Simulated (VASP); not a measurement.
OSZICAR of a VASP run on ZrS$_{2}$ (1T layered):

File OSZICAR:
```
       N       E                     dE             d eps       ncg     rms          rms(c)
DAV:   1     0.141495050138E+03    0.14150E+03   -0.11910E+04   768   0.133E+03
DAV:   2    -0.443230709219E+02   -0.18582E+03   -0.18359E+03  1024   0.317E+02
DAV:   3    -0.541396573133E+02   -0.98166E+01   -0.97987E+01  1384   0.670E+01
DAV:   4    -0.543203988442E+02   -0.18074E+00   -0.18066E+00  1064   0.901E+00
DAV:   5    -0.543270734883E+02   -0.66746E-02   -0.66742E-02  1240   0.118E+00    0.184E+01
DAV:   6    -0.464332468890E+02    0.78938E+01   -0.94573E+00  1040   0.228E+01    0.893E+00
DAV:   7    -0.432051561934E+02    0.32281E+01   -0.20479E+00   888   0.108E+01    0.286E+00
DAV:   8    -0.436090446003E+02   -0.40389E+00   -0.23201E+00   968   0.102E+01    0.317E+00
DAV:   9    -0.444099204770E+02   -0.80088E+00   -0.20164E-01   800   0.430E+00    0.160E+00
DAV:  10    -0.441358683900E+02    0.27405E+00   -0.53871E-01   856   0.643E+00    0.672E-01
DAV:  11    -0.441400330871E+02   -0.41647E-02   -0.18266E-02   992   0.121E+00    0.329E-01
DAV:  12    -0.441353685322E+02    0.46646E-02   -0.56981E-03  1048   0.533E-01    0.312E-01
DAV:  13    -0.441458049789E+02   -0.10436E-01   -0.96928E-03   808   0.967E-01    0.113E-01
DAV:  14    -0.441462141835E+02   -0.40920E-03   -0.16291E-03   840   0.458E-01    0.667E-02
DAV:  15    -0.441464166259E+02   -0.20244E-03   -0.10105E-03   872   0.362E-01    0.291E-02
DAV:  16    -0.441467830377E+02   -0.36641E-03   -0.63448E-04   856   0.249E-01    0.349E-02
DAV:  17    -0.441468694016E+02   -0.86364E-04   -0.66438E-05   992   0.717E-02    0.101E-02
DAV:  18    -0.441468305773E+02    0.38824E-04   -0.20947E-05   936   0.333E-02    0.537E-03
DAV:  19    -0.441468345473E+02   -0.39700E-05   -0.28268E-06   904   0.182E-02    0.337E-03
DAV:  20    -0.441468260881E+02    0.84592E-05   -0.40814E-07   960   0.666E-03    0.231E-03
DAV:  21    -0.441468255150E+02    0.57315E-06   -0.30183E-08   584   0.199E-03    0.203E-03
DAV:  22    -0.441468261751E+02   -0.66018E-06   -0.34818E-08   560   0.138E-03    0.996E-04
DAV:  23    -0.441468229713E+02    0.32038E-05   -0.14318E-07   496   0.372E-03    0.478E-04
DAV:  24    -0.441468225084E+02    0.46290E-06   -0.15071E-08   456   0.114E-03    0.434E-04
DAV:  25    -0.441468226044E+02   -0.95951E-07   -0.25415E-09   480   0.391E-04
   1 F= -.43718293E+02 E0= -.43718293E+02  d E =-.437183E+02
```

### Question
Which electronic solver shows in the log?

### Answer
It is blocked Davidson (ALGO = Normal, or the opening steps of other solvers). The INCAR had ALGO = Normal.

### Question
Can the final energy be trusted as converged?

### Answer
Self-consistency was reached. It stopped with EDIFF = 1E-7, NELM = 100, NSW = 40 and EDIFFG = -0.01 after 1 ionic step (r2SCAN meta-GGA, plane waves, VASP's PBE PAW potentials (set 64)).

The compound is ZrS2 in the 1T layered structure. It was relaxed first under an external pressure of 1 GPa, which this run keeps. The F and E0 of the last line therefore include the PV term (an enthalpy), while the energy itself is that of the last DAV line, -44.146823 eV.
